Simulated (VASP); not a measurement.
# TiHg (Fm-3m) in VASP: notebook

TiHg is run at these levels: PBE; tasks: single point.

All numbers are computed with VASP 6.6.1; they aren't measurements. Logs are shortened: lines on timing, memory, paths and dates and some standing lists are left out, and cuts for length are marked.

### 1 The cell of the first run

It takes space group Fm-3m (No. 225, cubic). Conventional cell: a = 5.578 Å, b = 5.578 Å, c = 5.578 Å, α = 90.00°, β = 90.00°, γ = 90.00°. Ti (site symmetry m-3m) has 6 Hg at 2.79 Å within 3.7 Å. Within 3.7 Å of Hg (site symmetry m-3m) lie 6 Ti at 2.79 Å.

The cell was built from a structure type or drawn by symmetry, and may not be a known phase.

### 2 Single point, PBE, collinear spin

File INCAR:

```
PREC = Accurate ; ENCUT = 520
EDIFF = 1E-6 ; ISMEAR = 0
SIGMA = 0.1 ; LREAL = False
LASPH = True ; NELM = 150
ALGO = Normal ; ISIF = 2
LWAVE = False ; LCHARG = False
ISPIN = 2 ; MAGMOM = 0.74 0
LORBIT = 11 ; LMAXMIX = 4
GGA = PE ; NBANDS = 23
```

File KPOINTS:

```
Automatic mesh
0
Gamma
  18 18 18
```

File POSCAR:

```
TiHg
1.0
    0.0000000000      2.7888803969      2.7888803969
    2.7888803969      0.0000000000      2.7888803969
    2.7888803969      2.7888803969      0.0000000000
Ti Hg
1 1
Direct
    0.5000000000      0.5000000000      0.5000000000
    0.0000000000      0.0000000000      0.0000000000
```

Potentials or basis: VASP PAW PBE potentials, release 64 (Ti_sv, Hg).

Command:

```console
cat potpaw_PBE.64/Ti_sv/POTCAR potpaw_PBE.64/Hg/POTCAR > POTCAR
mpirun -np 1 vasp_std > vasp.out
```

OUTCAR:

```text
PREC = Accurate
   ENCUT = 520
   EDIFF = 1E-6
   ISMEAR = 0
   LREAL = False
   LASPH = True
   NELM = 150
   ISIF = 2
   ISPIN = 2
   LORBIT = 11
   GGA = PE

 ion  position               nearest neighbor table
   1  0.500  0.500  0.500-   2 2.79   2 2.79   2 2.79   2 2.79   2 2.79   2 2.79
   2  0.000  0.000  0.000-   1 2.79   1 2.79   1 2.79   1 2.79   1 2.79   1 2.79

  LATTYP: Found a face centered cubic cell.
 ALAT       =     5.5777607938

  Lattice vectors:

 A1 = (   0.0000000000,   2.7888803969,   2.7888803969)
 A2 = (   2.7888803969,   0.0000000000,   2.7888803969)
 A3 = (   2.7888803969,   2.7888803969,   0.0000000000)

Analysis of symmetry for initial positions (statically):
=====================================================================
 Subroutine PRICEL returns:
 Original cell was already a primitive cell.

 Routine SETGRP: Setting up the symmetry group for a
 face centered cubic supercell.

 Subroutine GETGRP returns: Found 48 space group operations
 (whereof 48 operations were pure point group operations)
 out of a pool of 48 trial point group operations.

The static configuration has the point symmetry O_h .

Analysis of symmetry for dynamics (positions and initial velocities):
=====================================================================
 Subroutine PRICEL returns:
 Original cell was already a primitive cell.

 Routine SETGRP: Setting up the symmetry group for a
 face centered cubic supercell.

 Subroutine GETGRP returns: Found 48 space group operations
 (whereof 48 operations were pure point group operations)
 out of a pool of 48 trial point group operations.

The dynamic configuration has the point symmetry O_h .

Analysis of structural, dynamic, and magnetic symmetry:
=====================================================================
 Subroutine PRICEL returns:
 Original cell was already a primitive cell.

 Routine SETGRP: Setting up the symmetry group for a
 face centered cubic supercell.

 Subroutine GETGRP returns: Found 48 space group operations
 (whereof 48 operations were pure point group operations)
 out of a pool of 48 trial point group operations.

The overall configuration has the point symmetry O_h .

 Subroutine INISYM returns: Found 48 space group operations
 (whereof 48 operations are pure point group operations),
 and found     1 'primitive' translations

----------------------------------------------------------------------------------------

                                     Primitive cell

  volume of cell :      43.3830

  direct lattice vectors                    reciprocal lattice vectors
     0.000000000  2.788880397  2.788880397    -0.179283414  0.179283414  0.179283414
     2.788880397  0.000000000  2.788880397     0.179283414 -0.179283414  0.179283414
     2.788880397  2.788880397  0.000000000     0.179283414  0.179283414 -0.179283414

  length of vectors
     3.944072481  3.944072481  3.944072481     0.310527983  0.310527983  0.310527983

  position of ions in fractional coordinates (direct lattice)
     0.500000000  0.500000000  0.500000000
     0.000000000  0.000000000  0.000000000

  ion indices of the primitive-cell ions
   primitive index   ion index
                 1           1
                 2           2

----------------------------------------------------------------------------------------

 KPOINTS: Automatic mesh

Automatic generation of k-mesh.
 Grid dimensions read from file:
 generate k-points for:   18   18   18

 Generating k-lattice:

  Cartesian coordinates                     Fractional coordinates (reciprocal lattice)
    -0.009960190  0.009960190  0.009960190     0.055555556  0.000000000  0.000000000
     0.009960190 -0.009960190  0.009960190     0.000000000  0.055555556  0.000000000
     0.009960190  0.009960190 -0.009960190     0.000000000  0.000000000  0.055555556

  Length of vectors
     0.017251555  0.017251555  0.017251555

  Shift w.r.t. Gamma in fractional coordinates (k-lattice)
     0.000000000  0.000000000  0.000000000

 Subroutine IBZKPT returns following result:
 ===========================================

 Found    195 irreducible k-points:

 Following reciprocal coordinates:
            Coordinates               Weight
  0.000000  0.000000  0.000000      1.000000
  0.055556  0.000000  0.000000      8.000000
  0.111111  0.000000  0.000000      8.000000
  0.166667  0.000000  0.000000      8.000000
  0.222222  0.000000  0.000000      8.000000
  0.277778  0.000000  0.000000      8.000000
[... 16 lines left out ...]
 -0.277778  0.055556  0.000000     24.000000
 -0.222222  0.055556  0.000000     24.000000
 [... further k-points ...]
   k-points           NKPTS =    195   k-points in BZ     NKDIM =    195   number of bands    NBANDS=     23
   number of dos      NEDOS =    301   number of ions     NIONS =      2
   total plane-waves  NPLWV =  27000
   dimension x,y,z NGX =    30 NGY =   30 NGZ =   30
   dimension x,y,z NGXF=    60 NGYF=   60 NGZF=   60
   ions per type =               1   1
   NGX,Y,Z   is equivalent  to a cutoff of  12.65, 12.65, 12.65 a.u.
   NGXF,Y,Z  is equivalent  to a cutoff of  25.29, 25.29, 25.29 a.u.
 SYSTEM =  unknown system
   PREC   = accura    normal or accurate (medium, high low for compatibility)
   ISTART =      0    job   : 0-new  1-cont  2-samecut
   ICHARG =      2    charge: 1-file 2-atom 10-const
   ISPIN  =      2    spin polarized calculation?
   LNONCOLLINEAR =      F non collinear calculations
   LSORBIT =      F    spin-orbit coupling
   LASPH  =      T    aspherical Exc in radial PAW
   ENCUT  =  520.0 eV  38.22 Ry    6.18 a.u.   7.33  7.33  7.33*2*pi/ulx,y,z
   NELM   =    150;   NELMIN=  2; NELMDL= -5     # of ELM steps
   EDIFF  = 0.1E-05   stopping-criterion for ELM
   LREAL  =      F    real-space projection
   EDIFFG = 0.1E-04   stopping-criterion for IOM
   NSW    =      0    number of steps for IOM
   IBRION =     -1    ionic relax: 0-MD 1-quasi-New 2-CG
   NFREE  =      0    steps in history (QN), initial steepest desc. (CG)
   ISIF   =      2    stress and relaxation
   ISYM   =      2    0-nonsym 1-usesym 2-fastsym
   POTIM  = 0.5000    time-step for ionic-motion
   TEBEG  =    0.0;   TEEND  =   0.0 temperature during run
   PSTRESS=    0.0 pullay stress
   NELECT =      24.0000    total number of electrons
   NUPDOWN=      -1.0000    fix difference up-down
   EMIN   =  10.00;   EMAX   =-10.00  energy-range for DOS
   EFERMI =   0.00;   METHOD = LEGACY
   ISMEAR =     0;   SIGMA  =   0.10  broadening in eV -4-tet -1-fermi 0-gaus
   EFERMI_NEDOS =   21; number of points for ismear=-14 and -15
   IALGO  =     38    algorithm
   IMIX   =      4    mixing-type and parameters
     AMIX     =   0.40;   BMIX     =  1.00
     AMIX_MAG =   1.60;   BMIX_MAG =  1.00
  volume/ion in A,a.u.               =      21.69       146.38
  Fermi-wavevector in a.u.,A,eV,Ry     =   1.343916  2.539632 24.573610  1.806109
  Thomas-Fermi vector in A             =   2.471951
   LORBIT       =     11    0 simple, 1 ext, 2 COOP (PROOUT), +10 PAW based schemes
   GGA     = PE    functional components
   LHFCALC =     F    Hartree Fock is set to
   AEXX    =    0.0000 exact exchange contribution
   IVDW    =     0    specifies the selected vdW correction
   LEPSILON=     F    determine dielectric tensor
   LRPA    =     F    only Hartree local field effects (RPA)
 spin polarized calculation
 Gauss-broadening in eV      SIGMA  =   0.10
  energy-cutoff  :      520.00
  volume of cell :       43.38
 maximum number of plane-waves:      1211
 NGX is ok and might be reduce to    30
   NGX = 15   NGY = 15   NGZ = 15

 number of electron      24.0000003 magnetization       0.8250852

 Free energy of the ion-electron system (eV)
  ---------------------------------------------------
  ext. energy  EPLUGINS =         0.00000000
  ---------------------------------------------------
  free energy    TOTEN  =        -7.20437517 eV

  energy without entropy =       -7.18816289  energy(sigma->0) =       -7.19626903

 E-fermi :   4.9126     XC(G=0): -10.8369

 val. band max:        4.9124357159   @ k =   0.5000   0.3889   0.0000
 cond. band min:       4.9128864745   @ k =   0.3889   0.0556   0.0000
 fundamental gap:      0.0004507586
 Fermi energy:         4.9125528536

 spin component 1

 k-point     1 :       0.0000    0.0000    0.0000
  band No.  band energies     occupation
      1     -52.8162      1.00000
      2     -29.0595      1.00000
      3     -29.0595      1.00000
      4     -29.0595      1.00000
      5      -3.2920      1.00000
      6      -2.8455      1.00000
[... 15 lines left out ...]
     22      17.7254      0.00000
     23      17.7254      0.00000
[... 575 lines left out ...]
      1     -52.8150      1.00000
      2     -29.0744      1.00000
      3     -29.0636      1.00000
      4     -29.0635      1.00000
      5      -2.7591      1.00000
      6      -2.6896      1.00000
[... 15 lines left out ...]
     22      17.1766      0.00000
     23      18.8305      0.00000

 [... further k-points ...]

 spin component 2

 k-point     1 :       0.0000    0.0000    0.0000
  band No.  band energies     occupation
      1     -52.2488      1.00000
      2     -28.4912      1.00000
      3     -28.4911      1.00000
      4     -28.4911      1.00000
      5      -3.1188      1.00000
      6      -2.7710      1.00000
[... 15 lines left out ...]
     22      17.9712      0.00000
     23      17.9712      0.00000
[... 575 lines left out ...]
      1     -52.2477      1.00000
      2     -28.5065      1.00000
      3     -28.4954      1.00000
      4     -28.4953      1.00000
      5      -2.6904      1.00000
      6      -2.6337      1.00000
[... 15 lines left out ...]
     22      17.3960      0.00000
     23      19.0460      0.00000

 [... further k-points ...]

------------------------ aborting loop because EDIFF is reached ----------------------------------------

  FORCE on cell =-STRESS in cart. coord.  units (eV):
  Direction    XX          YY          ZZ          XY          YZ          ZX
  --------------------------------------------------------------------------------------
  -------------------------------------------------------------------------------------
  Total        0.0679579      0.0679579      0.0679579     -0.0000000      0.0000000     -0.0000000
  in kB        2.5097508      2.5097508      2.5097508     -0.0000000      0.0000000     -0.0000000
  external PRESSURE =       2.5097508 kB  Pullay stress =       0.0000000 kB

 VOLUME and BASIS-vectors are now :
 -----------------------------------------------------------------------------
  energy-cutoff  :      520.00
  volume of cell :       43.38
      direct lattice vectors                 reciprocal lattice vectors
     0.000000000  2.788880397  2.788880397    -0.179283414  0.179283414  0.179283414
     2.788880397  0.000000000  2.788880397     0.179283414 -0.179283414  0.179283414
     2.788880397  2.788880397  0.000000000     0.179283414  0.179283414 -0.179283414

 POSITION                                       TOTAL-FORCE (eV/Angst)
 -----------------------------------------------------------------------------------
      2.78888      2.78888      2.78888         0.000000     -0.000000      0.000000
      0.00000      0.00000      0.00000        -0.000000      0.000000     -0.000000
 -----------------------------------------------------------------------------------
    total drift:                                0.000000      0.000000      0.000000

  FREE ENERGIE OF THE ION-ELECTRON SYSTEM (eV)
  ---------------------------------------------------
  free  energy   TOTEN  =        -7.2043751677 eV

  energy  without entropy=       -7.1881628913  energy(sigma->0) =       -7.19626903

 total charge

# of ion       s       p       d       tot
------------------------------------------
    1        2.162   6.069   1.852  10.084
    2        0.942   0.527   9.218  10.688
--------------------------------------------------
tot          3.105   6.596  11.071  20.772

 magnetization (x)

# of ion       s       p       d       tot
------------------------------------------
    1        0.005   0.009   0.578   0.592
    2       -0.011   0.061   0.010   0.060
--------------------------------------------------
tot         -0.006   0.070   0.588   0.652
```

It took 4.5 min on 1 thread of Intel Xeon 6975P-C (Granite Rapids), shared host; peak memory 0.42 GiB.

What came out:

- Free energy: -7.2044 eV
- Pressure: 0.3 GPa
- Net moment: 0.83 μB per cell
- Site moments: Ti +0.59; Hg +0.06 μB
- Valence electrons inside the program's atomic spheres: Ti 10.08; Hg 10.69

Caveat: spin-orbit coupling is left out, which moves the levels of the heavy elements.

### 3 Single point, PBE

This run uses another cell than the first one, of 12.40 Å³/atom.

File INCAR:

```
SYSTEM = TiHg
  PREC = Accurate
  ENCUT = 520
  EDIFF = 1E-7
  ISMEAR = 0
  SIGMA = 0.1
  LREAL = .FALSE.
  LASPH = .TRUE.
  NELM = 100
  ALGO = Normal
  ISIF = 2
  LWAVE = .FALSE.
  LCHARG = .FALSE.
  GGA = PE
  NBANDS = 19
```

File KPOINTS:

```
Automatic mesh
0
G
  6 6 6
  0 0 0
```

File POSCAR:

```
TiHg
1.0
    0.0000000000      2.3144591100      2.3144591100
    2.3144591100      0.0000000000      2.3144591100
    2.3144591100      2.3144591100      0.0000000000
Ti Hg
1 1
Direct
    0.5000000000      0.5000000000      0.5000000000
    0.0000000000      0.0000000000      0.0000000000
```

Potentials or basis: VASP PAW PBE potentials, release 64 (Ti_sv, Hg).

Command:

```console
cat potpaw_PBE.64/Ti_sv/POTCAR potpaw_PBE.64/Hg/POTCAR > POTCAR
mpirun -np 1 vasp_std > vasp.out
```

Run time: 5.4 s. Hardware: 1 thread of Intel Xeon 6975P-C (Granite Rapids), shared host; peak memory 0.14 GiB.

Results (log left out):

```yaml
Free_energy: -1.4179 eV
Pressure: 167.9 GPa
Band_gap_on_the_k_mesh: zero (bands 12 and 13 overlap by 3.25 eV)
```

Levels at points of the mesh, in eV from the Fermi level:
```csv
k point,band 8,band 9,band 10,band 11,band 12,band 13,band 14,band 15
"(0.00, 0.00, 0.00)",-10.73,-10.73,-10.73,1.82,1.82,1.82,3.96,3.96
"(0.50, 0.00, 0.00)",-8.99,-8.99,-5.62,-4.56,-1.43,-1.43,1.43,1.43
"(0.50, 0.50, 0.00)",-8.75,-8.75,-6.77,-2.80,1.22,2.07,2.07,4.06
```

Caveat: the k points lie up to 0.39 Å⁻¹ apart, too coarse for converged energies and pressures of a metal; spin-orbit coupling is left out, which moves the levels of the heavy elements.
